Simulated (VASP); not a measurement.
Here is the system:

```xyz
3
Lattice="0.0000 3.1339 3.1339 3.1339 0.0000 3.1339 3.1339 3.1339 0.0000" Properties=species:S:1:pos:R:3 pbc="T T T"
Mg     1.5670     1.5670     1.5670
Mg     4.7009     4.7009     4.7009
Si     0.0000     0.0000     0.0000
```

Calculation: vdW-DF2, VASP's PBE PAW potentials (set 64) (plane waves; VASP 6.6.1). Run with 520 eV cut-off, 6×6×6 Γ-centred mesh, Gaussian smearing of 0.050 eV, potentials Mg Si.

Give the stress tensor in GPa (positive for a compressed cell).

```
3.48  0.00  0.00
0.00  3.48  0.00
0.00  0.00  3.48
```
The pressure is its mean diagonal, 3.48 GPa.

The compound is Mg2Si in the antifluorite structure. This cell is one point of a volume scan, at 0.94 of the reference volume.
